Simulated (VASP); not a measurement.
# AlN in VASP: further runs

Runs on AlN. Level: HSE06. Tasks: single point.

Program: VASP 6.6.1. These are calculated values, not measurements. Logs are shortened: lines on timing, memory, paths and dates and some standing lists are left out, and cuts for length are marked.

**1. The cell of the first run**

The cell holds a slab with vacuum, 4 atoms: a = 3.119 Å, b = 3.119 Å, c = 30.400 Å, α = 90.00°, β = 90.00°, γ = 120.00°.

**2. Single point, HSE06**

The input, POSCAR:

```
AlN
1.0
    3.1192292217      0.0000000000      0.0000000000
   -1.5596146108      2.7013317462      0.0000000000
    0.0000000000      0.0000000000     30.4000000000
Al N
2 2
Direct
    0.3333333333      0.6666666667      0.4410943221
    0.3333333333      0.6666666667      0.5589056779
    0.6666666667      0.3333333333      0.4407651206
    0.0000000000      0.0000000000      0.5592348794
```

The input, INCAR.step1:

```
SYSTEM = AlN
PREC = Accurate
ENCUT = 520
EDIFF = 1E-5
ISMEAR = 0
SIGMA = 0.01
LREAL = .False.
LASPH = .True.
NELM = 60
ALGO = Normal
ISIF = 2
LWAVE = .True.
LCHARG = .False.
LDIPOL = .True.
IDIPOL = 3
DIPOL = 0.5 0.5 0.500
NBANDS = 16
GGA = PE
LUSENCCL = .False.
```

The input, INCAR.step2:

```
SYSTEM = AlN
PREC = Accurate
ENCUT = 520
EDIFF = 1E-6
ISMEAR = 0
SIGMA = 0.01
LREAL = .False.
LASPH = .True.
NELM = 60
ALGO = Normal
ISIF = 2
LWAVE = .False.
LCHARG = .False.
LDIPOL = .True.
IDIPOL = 3
DIPOL = 0.5 0.5 0.500
GGA = PE
LHFCALC = .True.
HFSCREEN = 0.2079
PRECFOCK = Normal
NBANDS = 16
ISTART = 1
LUSENCCL = .False.
```

The input, KPOINTS:

```
Automatic mesh
0
Gamma
  6 6 1
  0 0 0
```

Potentials or basis: VASP PAW PBE potentials, release 64 (Al, N).

Run with:

```sh
$ cat potpaw_PBE.64/Al/POTCAR potpaw_PBE.64/N/POTCAR > POTCAR
$ cp INCAR.step1 INCAR
$ mpirun -np 1 vasp_std > vasp.out
$ cp INCAR.step2 INCAR
$ mpirun -np 1 vasp_std > vasp.out
```

OUTCAR:

```text
SYSTEM = AlN
   PREC = Accurate
   ENCUT = 520
   EDIFF = 1E-6
   ISMEAR = 0
   LREAL = .False.
   LASPH = .True.
   NELM = 60
   ISIF = 2
   GGA = PE
   LHFCALC = .True.
   HFSCREEN = 0.2079
   PRECFOCK = Normal
   ISTART = 1

 ion  position               nearest neighbor table
   1  0.333  0.667  0.441-   3 1.80   3 1.80   3 1.80
   2  0.333  0.667  0.559-   4 1.80   4 1.80   4 1.80
   3  0.667  0.333  0.441-   1 1.80   1 1.80   1 1.80
   4  0.000  0.000  0.559-   2 1.80   2 1.80   2 1.80

  LATTYP: Found a hexagonal cell.
 ALAT       =     3.1192292217
 C/A-ratio  =     9.7459974370

  Lattice vectors:

 A1 = (   3.1192292217,   0.0000000000,   0.0000000000)
 A2 = (  -1.5596146108,   2.7013317462,   0.0000000000)
 A3 = (   0.0000000000,   0.0000000000,  30.4000000000)

Analysis of symmetry for initial positions (statically):
=====================================================================
 Subroutine PRICEL returns:
 Original cell was already a primitive cell.

 Routine SETGRP: Setting up the symmetry group for a
 hexagonal supercell.

 Subroutine GETGRP returns: Found 12 space group operations
 (whereof  6 operations were pure point group operations)
 out of a pool of 24 trial point group operations.

The static configuration has the point symmetry C_3v.
 The point group associated with its full space group is D_3d.

Analysis of symmetry for dynamics (positions and initial velocities):
=====================================================================
 Subroutine PRICEL returns:
 Original cell was already a primitive cell.

 Routine SETGRP: Setting up the symmetry group for a
 hexagonal supercell.

 Subroutine GETGRP returns: Found 12 space group operations
 (whereof  6 operations were pure point group operations)
 out of a pool of 24 trial point group operations.

The dynamic configuration has the point symmetry C_3v.
 The point group associated with its full space group is D_3d.

 Subroutine INISYM returns: Found 12 space group operations
 (whereof  6 operations are pure point group operations),
 and found     1 'primitive' translations

----------------------------------------------------------------------------------------

                                     Primitive cell

  volume of cell :     256.1526

  direct lattice vectors                    reciprocal lattice vectors
     3.119229222  0.000000000  0.000000000     0.320592021  0.185093890 -0.000000000
    -1.559614611  2.701331746  0.000000000     0.000000000  0.370187779  0.000000000
     0.000000000  0.000000000 30.400000000     0.000000000 -0.000000000  0.032894737

  length of vectors
     3.119229222  3.119229222 30.400000000     0.370187779  0.370187779  0.032894737

  position of ions in fractional coordinates (direct lattice)
     0.333333333  0.666666667  0.441094322
     0.333333333  0.666666667  0.558905678
     0.666666667  0.333333333  0.440765121
     0.000000000  0.000000000  0.559234879

  ion indices of the primitive-cell ions
   primitive index   ion index
                 1           1
                 2           2
                 3           3
                 4           4

----------------------------------------------------------------------------------------

 KPOINTS: Automatic mesh

Automatic generation of k-mesh.
 Grid dimensions read from file:
 generate k-points for:    6    6    1

 Generating k-lattice:

  Cartesian coordinates                     Fractional coordinates (reciprocal lattice)
     0.053432003  0.030848982 -0.000000000     0.166666667  0.000000000  0.000000000
     0.000000000  0.061697963  0.000000000     0.000000000  0.166666667  0.000000000
     0.000000000 -0.000000000  0.032894737     0.000000000  0.000000000  1.000000000

  Length of vectors
     0.061697963  0.061697963  0.032894737

  Shift w.r.t. Gamma in fractional coordinates (k-lattice)
     0.000000000  0.000000000  0.000000000

 Subroutine IBZKPT returns following result:
 ===========================================

 Found      7 irreducible k-points:

 Following reciprocal coordinates:
            Coordinates               Weight
  0.000000  0.000000  0.000000      1.000000
  0.166667  0.000000  0.000000      6.000000
  0.333333  0.000000  0.000000      6.000000
  0.500000  0.000000  0.000000      3.000000
  0.166667  0.166667  0.000000      6.000000
  0.333333  0.166667  0.000000     12.000000
  0.333333  0.333333  0.000000      2.000000
   k-points           NKPTS =      7   k-points in BZ     NKDIM =     36   number of bands    NBANDS=     16
   number of dos      NEDOS =    301   number of ions     NIONS =      4
   total plane-waves  NPLWV = 138240
   dimension x,y,z NGX =    24 NGY =   24 NGZ =  240
   dimension x,y,z NGXF=    48 NGYF=   48 NGZF=  480
   ions per type =               2   2
   NGX,Y,Z   is equivalent  to a cutoff of  12.79, 12.79, 13.12 a.u.
   NGXF,Y,Z  is equivalent  to a cutoff of  25.58, 25.58, 26.25 a.u.
 SYSTEM =  AlN
   PREC   = accura    normal or accurate (medium, high low for compatibility)
   ISTART =      1    job   : 0-new  1-cont  2-samecut
   ICHARG =      0    charge: 1-file 2-atom 10-const
   ISPIN  =      1    spin polarized calculation?
   LNONCOLLINEAR =      F non collinear calculations
   LSORBIT =      F    spin-orbit coupling
   LASPH  =      T    aspherical Exc in radial PAW
   ENCUT  =  520.0 eV  38.22 Ry    6.18 a.u.   5.80  5.80 56.52*2*pi/ulx,y,z
   NELM   =     60;   NELMIN=  2; NELMDL=  0     # of ELM steps
   EDIFF  = 0.1E-05   stopping-criterion for ELM
   LREAL  =      F    real-space projection
   EDIFFG = 0.1E-04   stopping-criterion for IOM
   NSW    =      0    number of steps for IOM
   IBRION =     -1    ionic relax: 0-MD 1-quasi-New 2-CG
   NFREE  =      0    steps in history (QN), initial steepest desc. (CG)
   ISIF   =      2    stress and relaxation
   ISYM   =      3    0-nonsym 1-usesym 2-fastsym
   POTIM  = 0.5000    time-step for ionic-motion
   TEBEG  =    0.0;   TEEND  =   0.0 temperature during run
   PSTRESS=    0.0 pullay stress
   NELECT =      16.0000    total number of electrons
   NUPDOWN=      -1.0000    fix difference up-down
   EMIN   =  10.00;   EMAX   =-10.00  energy-range for DOS
   EFERMI =   0.00;   METHOD = LEGACY
   ISMEAR =     0;   SIGMA  =   0.01  broadening in eV -4-tet -1-fermi 0-gaus
   EFERMI_NEDOS =   21; number of points for ismear=-14 and -15
   IALGO  =     38    algorithm
   IMIX   =      1    mixing-type and parameters
     AMIX     =   0.40;   BMIX     =  1.00
     AMIX_MAG =   1.60;   BMIX_MAG =  1.00
  volume/ion in A,a.u.               =      64.04       432.15
  Fermi-wavevector in a.u.,A,eV,Ry     =   0.649554  1.227479  5.740575  0.421920
  Thomas-Fermi vector in A             =   1.718547
   LORBIT       =      0    0 simple, 1 ext, 2 COOP (PROOUT), +10 PAW based schemes
   GGA     = PE    functional components
   LHFCALC =     T    Hartree Fock is set to
   PRECFOCK=normal    Normal, Fast or Accurate (Low or Medium for compatibility)
   ENCUT4O =  -1.0   cutoff for four orbital integrals eV
   NKREDX  =     1    reduce k-point grid by
   NKREDY  =     1    reduce k-point grid by
   NKREDZ  =     1    reduce k-point grid by
   AEXX    =    0.2500 exact exchange contribution
   HFSCREEN=    0.2079 screening length (either q_TF or 0.3 A-1)
   HFSCREENC=   0.2079 screening length for correlation (either q_TF or 0.3 A-1)
   ENCUTFOCK=  -1.0 apply spherical cutoff to Coloumb kernel
   IVDW    =     0    specifies the selected vdW correction
   LEPSILON=     F    determine dielectric tensor
   LRPA    =     F    only Hartree local field effects (RPA)
 non-spin polarized calculation
 Gauss-broadening in eV      SIGMA  =   0.01
  energy-cutoff  :      520.00
  volume of cell :      256.15
 maximum number of plane-waves:      6916
 NGX is ok and might be reduce to    24
  NGX = 18; NGY = 18; NGZ =180

 number of electron      15.9999997 magnetization

 dipolmoment           0.000000      0.000000     -0.000000 electrons x Angstroem

 Free energy of the ion-electron system (eV)
  ---------------------------------------------------
  ext. energy  EPLUGINS =         0.00000000
  ---------------------------------------------------
  free energy    TOTEN  =       -32.64013595 eV

  energy without entropy =      -32.64013595  energy(sigma->0) =      -32.64013595

 E-fermi :  -4.2759     XC(G=0):  -2.2292

 val. band max:       -4.3323832390   @ k =   0.3333   0.3333   0.0000
 cond. band min:      -0.6607754543   @ k =   0.0000   0.0000   0.0000
 fundamental gap:      3.6716077847
 Fermi energy:        -4.2758546810

 k-point     1 :       0.0000    0.0000    0.0000
  band No.  band energies     occupation
      1     -19.5355      2.00000
      2     -19.4011      2.00000
      3      -7.4220      2.00000
      4      -6.1255      2.00000
      5      -5.1364      2.00000
      6      -5.1364      2.00000
[... 8 lines left out ...]
     15       2.6979      0.00000
     16       3.6558      0.00000

 k-point     2 :       0.1667    0.0000    0.0000
  band No.  band energies     occupation
      1     -19.2178      2.00000
      2     -19.0953      2.00000
      3      -7.0274      2.00000
      4      -6.4875      2.00000
      5      -6.4332      2.00000
      6      -5.7272      2.00000
[... 8 lines left out ...]
     15       3.2689      0.00000
     16       4.1925      0.00000

 k-point     3 :       0.3333    0.0000    0.0000
  band No.  band energies     occupation
      1     -18.4640      2.00000
      2     -18.3815      2.00000
      3      -8.6937      2.00000
      4      -8.5621      2.00000
      5      -5.7978      2.00000
      6      -5.7677      2.00000
[... 8 lines left out ...]
     15       4.6321      0.00000
     16       4.9365      0.00000

 k-point     4 :       0.5000    0.0000    0.0000
  band No.  band energies     occupation
      1     -17.9870      2.00000
      2     -17.9570      2.00000
      3      -9.6998      2.00000
      4      -9.5483      2.00000
      5      -5.9890      2.00000
      6      -5.9207      2.00000
[... 8 lines left out ...]
     15       6.3551      0.00000
     16       6.5019      0.00000

 k-point     5 :       0.1667    0.1667    0.0000
  band No.  band energies     occupation
      1     -18.6752      2.00000
      2     -18.5786      2.00000
      3      -7.9516      2.00000
      4      -7.8440      2.00000
      5      -6.1158      2.00000
      6      -6.0474      2.00000
[... 8 lines left out ...]
     15       4.3772      0.00000
     16       4.9453      0.00000

 k-point     6 :       0.3333    0.1667    0.0000
  band No.  band energies     occupation
      1     -18.0132      2.00000
      2     -17.9691      2.00000
      3      -9.1823      2.00000
      4      -9.0414      2.00000
      5      -6.8486      2.00000
      6      -6.7666      2.00000
[... 8 lines left out ...]
     15       5.8760      0.00000
     16       6.0771      0.00000

 k-point     7 :       0.3333    0.3333    0.0000
  band No.  band energies     occupation
      1     -17.7637      2.00000
      2     -17.7637      2.00000
      3      -8.6475      2.00000
      4      -8.4044      2.00000
      5      -8.2888      2.00000
      6      -8.2888      2.00000
[... 8 lines left out ...]
     15       6.3473      0.00000
     16       7.6896      0.00000

------------------------ aborting loop because EDIFF is reached ----------------------------------------

 vacuum level on the upper side and lower side of the slab       (xc-potential included)        -0.166        -0.166

  FORCE on cell =-STRESS in cart. coord.  units (eV):
  Direction    XX          YY          ZZ          XY          YZ          ZX
  --------------------------------------------------------------------------------------
  -------------------------------------------------------------------------------------
  Total       -1.3605548     -1.3605548      0.4242799     -0.0000000      0.0000000      0.0000000
  in kB       -8.5099657     -8.5099657      2.6537757     -0.0000000      0.0000000      0.0000000
  external PRESSURE =      -4.7887186 kB  Pullay stress =       0.0000000 kB

 VOLUME and BASIS-vectors are now :
 -----------------------------------------------------------------------------
  energy-cutoff  :      520.00
  volume of cell :      256.15
      direct lattice vectors                 reciprocal lattice vectors
     3.119229222  0.000000000  0.000000000     0.320592021  0.185093890 -0.000000000
    -1.559614611  2.701331746  0.000000000     0.000000000  0.370187779  0.000000000
     0.000000000  0.000000000 30.400000000     0.000000000 -0.000000000  0.032894737

 POSITION                                       TOTAL-FORCE (eV/Angst)
 -----------------------------------------------------------------------------------
     -0.00000      1.80089     13.40927         0.000000      0.000000     -0.120673
     -0.00000      1.80089     16.99073        -0.000000     -0.000000      0.120673
      1.55961      0.90044     13.39926         0.000000      0.000000      0.005514
      0.00000      0.00000     17.00074        -0.000000      0.000000     -0.005514
 -----------------------------------------------------------------------------------
    total drift:                               -0.000000      0.000000     -0.000000

  FREE ENERGIE OF THE ION-ELECTRON SYSTEM (eV)
  ---------------------------------------------------
  free  energy   TOTEN  =       -32.6401359452 eV

  energy  without entropy=      -32.6401359452  energy(sigma->0) =      -32.64013595

 vacuum level on the upper side and lower side of the slab         1.680         1.680
```

Wall time 5.2 min (1 × NVIDIA H100 80GB with 1 thread of AMD EPYC 7R13 (Zen 3), shared host); peak memory 1.4 GiB.

Results:

| Quantity | Value |
| --- | --- |
| Free energy | -32.6401 eV |
| Largest force | 0.121 eV/Å |
| Band gap on the k mesh | 3.67 eV (least direct gap 4.46 eV) |

Forces on the atoms (eV/Å):
```
Al   0.000  0.000 -0.121
Al   0.000  0.000  0.121
N    0.000  0.000  0.006
N    0.000  0.000 -0.006
```

Caveat: the PAW data sets were made with another functional, which shifts forces and pressure a little.

**3. Single point, HSE06**

This run uses another cell than the first one.

The input, POSCAR:

```
AlN
1.0
    3.1188356373      0.0000000000      0.0000000000
   -1.5594178186      2.7009908921      0.0000000000
    0.0000000000      0.0000000000     30.7000000000
Al N
2 2
Direct
    0.3333333333      0.6666666667      0.4390414855
    0.0000000000      0.0000000000      0.5609585145
    0.6666666667      0.3333333333      0.4386825391
    0.6666666667      0.3333333333      0.5613174609
```

The input, INCAR.step1:

```
SYSTEM = AlN
  PREC = Accurate
  ENCUT = 520
  EDIFF = 1E-5
  ISMEAR = 0
  SIGMA = 0.01
  LREAL = .FALSE.
  LASPH = .TRUE.
  NELM = 100
  ALGO = Normal
  ISIF = 2
  LWAVE = .TRUE.
  LDIPOL = .TRUE.
  IDIPOL = 3
  DIPOL = 0.5 0.5 0.500
  NBANDS = 16
  GGA = PE
  LUSENCCL = .FALSE.
```

The input, INCAR.step2:

```
SYSTEM = AlN
  PREC = Accurate
  ENCUT = 520
  EDIFF = 1E-6
  ISMEAR = 0
  SIGMA = 0.01
  LREAL = .FALSE.
  LASPH = .TRUE.
  NELM = 100
  ALGO = Normal
  ISIF = 2
  LWAVE = .FALSE.
  LCHARG = .TRUE.
  LDIPOL = .TRUE.
  IDIPOL = 3
  DIPOL = 0.5 0.5 0.500
  GGA = PE
  LHFCALC = .TRUE.
  HFSCREEN = 0.2079
  PRECFOCK = Normal
  LELF = .TRUE.
  LVHAR = .TRUE.
  LVACPOTAV = .TRUE.
  NBANDS = 16
  ISTART = 1
  LUSENCCL = .FALSE.
```

The input, KPOINTS:

```
Automatic mesh
0
G
  6 6 1
  0 0 0
```

Potentials or basis: VASP PAW PBE potentials, release 64 (Al, N).

Run with:

```sh
$ cat potpaw_PBE.64/Al/POTCAR potpaw_PBE.64/N/POTCAR > POTCAR
$ cp INCAR.step1 INCAR
$ mpirun -np 1 vasp_std > vasp.out
$ cp INCAR.step2 INCAR
$ mpirun -np 1 vasp_std > vasp.out
```

Wall time 5.2 min (1 × NVIDIA H100 80GB with 1 thread of AMD EPYC 7R13 (Zen 3), shared host); peak memory 1.4 GiB.

Results (log left out):

```
Free energy            : -32.6414 eV
Largest force          : 0.103 eV/Å
Band gap on the k mesh : 3.40 eV (least direct gap 4.44 eV)
```

Forces in eV/Å, atoms in the order of the input:
```
Al   0.000  0.000 -0.103
Al   0.000  0.000  0.103
N    0.000  0.000  0.002
N    0.000  0.000 -0.002
```

Levels at points of the mesh, in eV from the valence-band top:
```tsv
k point	band 6	band 7	band 8	band 9	band 10	band 11
(0.00, 0.00, 0.00)	-1.07	-1.04	-1.04	3.40	4.78	5.60
(0.50, 0.00, 0.00)	-1.86	-0.86	-0.28	5.37	6.85	7.21
```

Caveat: the PAW data sets were made with another functional, which shifts forces and pressure a little.
